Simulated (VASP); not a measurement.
```
CELL_PARAMETERS angstrom
      3.93116     0.00000     0.00000
      0.00000     3.93116     0.00000
      0.00000     0.00000     3.93116
ATOMIC_POSITIONS crystal
  K  0.00000 0.00000 0.00000
  Nb 0.50000 0.50000 0.50000
  O  0.50000 0.00000 0.50000
  O  0.00000 0.50000 0.50000
  O  0.50000 0.50000 0.00000
```

The numbers are results of PBE GGA, VASP's PBE PAW potentials (set 64) (plane waves; VASP 6.6.1), not measurements. Run with 400 eV cut-off, 7×7×7 Γ-centred mesh, Fermi-Dirac smearing of 0.050 eV, potentials K_sv Nb_sv O.

### Question
Give the energies of bands 12 to 23 at the high-symmetry points, in eV from the valence-band maximum.

### Answer

| band | Γ | X | M | R |
|---|---|---|---|---|
| 12 | -2.21 | -5.29 | -5.58 | -5.57 |
| 13 | -2.21 | -2.70 | -4.99 | -5.57 |
| 14 | -2.21 | -2.70 | -4.75 | -4.54 |
| 15 | -1.16 | -2.21 | -3.01 | -4.04 |
| 16 | -1.16 | -2.17 | -3.01 | -4.04 |
| 17 | -1.16 | -2.17 | -1.49 | -4.04 |
| 18 | -0.64 | -1.64 | -1.49 | 0.00 |
| 19 | -0.64 | -0.85 | -1.39 | 0.00 |
| 20 | -0.64 | -0.85 | -0.04 | 0.00 |
| 21 | 1.66 | 1.80 | 4.54 | 5.80 |
| 22 | 1.66 | 4.51 | 4.54 | 5.80 |
| 23 | 1.66 | 4.51 | 5.67 | 5.80 |

The gap is indirect, 1.66 eV, from the valence maximum at R to the conduction minimum at Γ.

The structure is a typed KNbO3 crystal (Pm-3m). The cell was not relaxed at this level.
